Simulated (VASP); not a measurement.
Given:

```yaml
crystal:
  lattice:
    - [0.00000, 3.62929, 3.62929]
    - [3.62929, 0.00000, 3.62929]
    - [3.62929, 3.62929, 0.00000]
  atoms:
    - { symbol: K, position: [0.25000, 0.25000, 0.25000] }
    - { symbol: K, position: [0.75000, 0.75000, 0.75000] }
    - { symbol: S, position: [0.00000, 0.00000, 0.00000] }
```

Computed with r2SCAN meta-GGA, VASP's PBE PAW potentials (set 64) (plane waves; VASP). Settings: 520 eV cut-off, 5×5×5 Γ-centred mesh, Gaussian smearing of 0.050 eV, potentials K_sv S.

Q: Give the stress tensor in GPa (positive for a compressed cell).

A: 
```
1.42  0.00  0.00
0.00  1.42  0.00
0.00  0.00  1.42
```
The pressure is its mean diagonal, 1.42 GPa.

The compound is K2S in the antifluorite structure. This cell is one point of a volume scan, at 0.94 of the reference volume.
